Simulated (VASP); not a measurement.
Method: HSE06 screened hybrid, VASP's PBE PAW potentials (set 64) (plane waves; VASP).

A VASP calculation is set up with these files.

**KPOINTS**
```
Automatic mesh
0
Gamma
 1 1 1
```

INCAR:
```
SYSTEM = B31CN31
PREC = Normal; ENCUT = 400; LREAL = Auto
LASPH = .True.; ISYM = 0; NELECT = 251.0
EDIFF = 1E-5; NELM = 50; NELMIN = 4
ALGO = Normal
ISMEAR = 0; SIGMA = 0.05
GGA = PE; LHFCALC = .True.; AEXX = 0.25
HFSCREEN = 0.2; PRECFOCK = Fast
ISPIN = 2; MAGMOM = 63*0.0159; NUPDOWN = 1
ISIF = 0
LWAVE = .False.; LCHARG = .False.; LORBIT = 10
```

POSCAR:
```
B31CN31
1
    7.2488848259     0.0000000000     0.0000000000
    0.0000000000     7.2488848259     0.0000000000
    0.0000000000     0.0000000000     7.2488848259
B N C
31 31 1
Direct
  0.5002313452   0.9995995219   0.9989715832
  0.7510144263   0.2496300275   0.9986167300
  0.7510140156   0.9991795117   0.2490542544
  0.0007495955   0.9998603782   0.9992837339
  0.2507894392   0.2496534971   0.9995223101
  0.5006450252   0.5000268870   0.0004978670
  0.7510199807   0.7498485946   0.9995706115
  0.2507688758   0.0001196608   0.2490394753
  0.4986606145   0.2422981551   0.2416961467
  0.7583308580   0.5020068124   0.2417210973
  0.5006259591   0.0010526683   0.4994716032
  0.7583376456   0.2422815441   0.5013835284
  0.7510443860   0.0001193564   0.7493100529
  0.0010999495   0.5004554314   0.9989764834
  0.2501060345   0.7505667940   0.0009199605
  0.0014125698   0.2496449613   0.2490408421
  0.2512045769   0.4984926667   0.2516486595
  0.5021760688   0.7494636687   0.2516789779
  0.0011173688   0.9995804007   0.4998365425
  0.2511900351   0.2522753853   0.4978657101
  0.7483983944   0.7494953572   0.4978978144
  0.2500957888   0.0014881990   0.7499854888
  0.5021947771   0.2522649312   0.7488678225
  0.7483945623   0.4985032746   0.7488601191
  0.0005056843   0.7498507596   0.2490557012
  0.9995655207   0.5000218507   0.4994249882
  0.2478215628   0.7528300626   0.5029912811
  0.0005171870   0.2496368548   0.7492819029
  0.2478530476   0.5036155806   0.7522466548
  0.4970909421   0.7528192274   0.7522543300
  0.9991381943   0.7505687805   0.7499928748
  0.6266846760   0.1245747238   0.1239882809
  0.8760752908   0.3739687971   0.1239944709
  0.8760750438   0.1245688159   0.3733580479
  0.1262895745   0.1249641442   0.1243504873
  0.3787639322   0.3755563445   0.1276223022
  0.6250718502   0.6218646827   0.1276248689
  0.8756881539   0.8743384274   0.1243777660
  0.3787636801   0.1281792468   0.3749747373
  0.8724506486   0.6218851312   0.3749865261
  0.6250950307   0.1281670085   0.6212894744
  0.8724693746   0.3755382639   0.6212636962
  0.8756978499   0.1249747098   0.8737609085
  0.1264218520   0.6247336976   0.1262219286
  0.3759218845   0.8742429219   0.1262174512
  0.1256162630   0.3752731620   0.3746852410
  0.3764254753   0.6242649333   0.3824720019
  0.6253751792   0.8750487772   0.3746999457
  0.1264421083   0.1268431142   0.6241420940
  0.3764429247   0.3830861850   0.6235968160
  0.6175959449   0.6242169238   0.6236331310
  0.8738625550   0.8742466886   0.6241470846
  0.3759385340   0.1268488345   0.8736182918
  0.6253761014   0.3752839007   0.8744541536
  0.8738337208   0.6247177813   0.8736441984
  0.1255166511   0.8751222144   0.3750239239
  0.1235515458   0.6261563250   0.6255516333
  0.3744865171   0.8771004687   0.6255333187
  0.1255257040   0.3756243929   0.8745459199
  0.3745222465   0.6261395856   0.8765181104
  0.6250717696   0.8751572343   0.8745643183
  0.1251403425   0.8755231339   0.8749403806
  0.4885421436   0.5121566280   0.5115213428
```

POTCAR, in this order: B N C (PBE.64 set). Program: vasp_gam. Read from the step before: WAVECAR.

The run wrote:

### OSZICAR
```
       N       E                     dE             d eps       ncg     rms          rms(c)
DAV:   1    -0.642503452368E+03   -0.64250E+03   -0.77607E+00   648   0.840E+00    0.271E+00
DAV:   2    -0.642539184889E+03   -0.35733E-01   -0.13738E-01   722   0.927E-01    0.174E+00
DAV:   3    -0.642520194488E+03    0.18990E-01   -0.14440E-02   712   0.326E-01    0.974E-01
DAV:   4    -0.642515248324E+03    0.49462E-02   -0.73319E-03   736   0.210E-01    0.546E-01
DAV:   5    -0.642513992416E+03    0.12559E-02   -0.12575E-03   728   0.917E-02    0.307E-01
DAV:   6    -0.642513575379E+03    0.41704E-03   -0.29573E-04   714   0.501E-02    0.167E-01
DAV:   7    -0.642513455413E+03    0.11997E-03   -0.98557E-05   692   0.296E-02    0.884E-02
DAV:   8    -0.642513420932E+03    0.34481E-04   -0.19601E-05   434   0.145E-02    0.493E-02
DAV:   9    -0.642513410572E+03    0.10360E-04   -0.74581E-06   412   0.940E-03    0.268E-02
DAV:  10    -0.642513407825E+03    0.27472E-05   -0.21226E-06   418   0.463E-03
   1 F= -.64251341E+03 E0= -.64251341E+03  d E =-.545624E-11  mag=     1.0000
```

File OUTCAR:
```
------------------------ aborting loop because EDIFF is reached ----------------------------------------
  volume of cell :      380.90
      direct lattice vectors                 reciprocal lattice vectors
     7.248884826  0.000000000  0.000000000     0.137952254  0.000000000  0.000000000
     0.000000000  7.248884826  0.000000000     0.000000000  0.137952254  0.000000000
     0.000000000  0.000000000  7.248884826     0.000000000  0.000000000  0.137952254
 POSITION                                       TOTAL-FORCE (eV/Angst)
 -----------------------------------------------------------------------------------
      3.62612      7.24598      7.24143         0.027763     -0.002790     -0.000832
      5.44402      1.80954      7.23886        -0.004629      0.004561      0.005887
      5.44401      7.24294      1.80537        -0.003823      0.005721      0.003434
      0.00543      7.24787      7.24369         0.010836      0.000425     -0.001304
      1.81794      1.80971      7.24542        -0.006671      0.010971      0.001221
      3.62912      3.62464      0.00361         0.002447     -0.007880      0.013150
      5.44406      5.43557      7.24577        -0.013534      0.007006     -0.001732
      1.81779      0.00087      1.80526        -0.006531      0.001007      0.014072
      3.61473      1.75639      1.75203        -0.006136     -0.030815     -0.023565
      5.49705      3.63899      1.75221         0.033872      0.005344     -0.028667
      3.62898      0.00763      3.62061         0.000473      0.020034     -0.011151
      5.49710      1.75627      3.63447         0.032511     -0.027817      0.005332
      5.44423      0.00087      5.43166        -0.015568      0.002061      0.001151
      0.00797      3.62774      7.24147         0.000200     -0.034717     -0.001983
      1.81299      5.44077      0.00667        -0.001050      0.002691     -0.000464
      0.01024      1.80965      1.80527         0.003487      0.000019      0.004540
      1.82095      3.61352      1.82417        -0.015152     -0.019773      0.001791
      3.64022      5.43278      1.82439         0.016159      0.017480     -0.001819
      0.00810      7.24584      3.62326        -0.001905      0.001933     -0.029280
      1.82085      1.82872      3.60897        -0.011880     -0.003555     -0.015146
      5.42505      5.43301      3.60920         0.003351      0.009711     -0.017569
      1.81292      0.01079      5.43656        -0.003008      0.004068     -0.001182
      3.64035      1.82864      5.42846         0.016114     -0.000742      0.010737
      5.42503      3.61359      5.42840         0.004957     -0.025559      0.010805
      0.00367      5.43558      1.80538         0.002851      0.007042      0.013251
      7.24574      3.62460      3.62027        -0.010927     -0.006149     -0.006851
      1.79643      5.45718      3.64613         0.001644     -0.001807     -0.012197
      0.00375      1.80959      5.43146         0.006182      0.015944      0.001607
      1.79666      3.65065      5.45295         0.000412     -0.015403     -0.010184
      3.60335      5.45710      5.45300         0.009175      0.002756     -0.007046
      7.24264      5.44079      5.43661         0.005996      0.000511     -0.005157
      4.54277      0.90303      0.89878        -0.039984     -0.027516     -0.027806
      6.35057      2.71086      0.89882         0.023669      0.045376     -0.028518
      6.35057      0.90298      2.70643         0.026475     -0.028566      0.044641
      0.91546      0.90585      0.90140        -0.005308      0.001102      0.005728
      2.74562      2.72236      0.92512        -0.037942     -0.015790     -0.048291
      4.53107      4.50783      0.92514         0.021821      0.046316     -0.043975
      6.34776      6.33798      0.90160        -0.004802      0.002518      0.003469
      2.74561      0.92916      2.71815        -0.039550     -0.039664     -0.019731
      6.32429      4.50797      2.71823         0.040891      0.042190     -0.021191
      4.53124      0.92907      4.50366         0.018764     -0.037452      0.045347
      6.32443      2.72223      4.50347         0.036542     -0.013487      0.048020
      6.34783      0.90593      6.33379        -0.004636     -0.001573      0.006626
      0.91642      4.52862      0.91497         0.003476      0.012089     -0.007951
      2.72501      6.33729      0.91494        -0.009066     -0.004362     -0.008672
      0.91058      2.72031      2.71605         0.006406      0.004738     -0.002545
      2.72866      4.52522      2.77250         0.032763     -0.036599      0.055295
      4.53327      6.34313      2.71616        -0.001436     -0.014519      0.000829
      0.91656      0.91947      4.52433        -0.000252     -0.014408      0.011229
      2.72879      2.77695      4.52038         0.032499      0.057105     -0.024939
      4.47688      4.52488      4.52064        -0.054653     -0.022766     -0.029696
      6.33453      6.33731      4.52437         0.005529     -0.004089      0.013063
      2.72514      0.91951      6.33276        -0.012293     -0.014840      0.001073
      4.53328      2.72039      6.33882         0.000827      0.000137     -0.010331
      6.33432      4.52851      6.33295         0.008681      0.015847     -0.001785
      0.90986      6.34366      2.71851         0.004819     -0.005898     -0.000219
      0.89561      4.53894      4.53455         0.006242     -0.003844      0.001368
      2.71461      6.35800      4.53442         0.009091     -0.010445      0.009682
      0.90992      2.72286      6.33948         0.007089      0.002996     -0.008456
      2.71487      4.53881      6.35378         0.003280      0.001679     -0.005665
      4.53107      6.34391      6.33962        -0.008035     -0.015641     -0.008347
      0.90713      6.34657      6.34234        -0.003663     -0.002763      0.000435
      3.54139      3.71256      3.70796        -0.144863      0.139853      0.140462
 -----------------------------------------------------------------------------------
    total drift:                               -0.067940     -0.095902      0.054479
  FREE ENERGIE OF THE ION-ELECTRON SYSTEM (eV)
  ---------------------------------------------------
  free  energy   TOTEN  =      -642.5134078248 eV

  energy  without entropy=     -642.5134078247  energy(sigma->0) =     -642.51340782

  exchange ACFDT corr.  =         0.00000000  see jH, gK, PRB 81, 115126

 total charge

# of ion       s       p       d       tot
------------------------------------------
    1        0.670   1.322   0.000   1.992
    2        0.673   1.333   0.000   2.006
    3        0.673   1.334   0.000   2.006
    4        0.672   1.334   0.000   2.006
    5        0.670   1.318   0.000   1.988
    6        0.673   1.336   0.000   2.009
    7        0.670   1.318   0.000   1.988
    8        0.670   1.318   0.000   1.988
    9        0.677   1.252   0.000   1.929
   10        0.677   1.252   0.000   1.929
   11        0.673   1.336   0.000   2.009
   12        0.677   1.252   0.000   1.929
   13        0.670   1.318   0.000   1.988
   14        0.670   1.322   0.000   1.992
   15        0.673   1.338   0.000   2.011
   16        0.673   1.334   0.000   2.006
   17        0.670   1.321   0.000   1.991
   18        0.670   1.321   0.000   1.991
   19        0.670   1.322   0.000   1.992
   20        0.670   1.321   0.000   1.991
   21        0.670   1.321   0.000   1.991
   22        0.673   1.338   0.000   2.011
   23        0.670   1.321   0.000   1.991
   24        0.670   1.321   0.000   1.991
   25        0.670   1.318   0.000   1.988
...
```
(Selected blocks of OUTCAR.)

The cell is charged, with a uniform compensating background. The supercell is sampled at Γ alone, which is coarse: total energies, pressure and levels can be off, energies of defects by several tenths of an eV.

The cell is a supercell with a defect, built from BN (zinc blende): C_B-vac_N, charge +1. The cell's shape comes from a PBE relaxation.
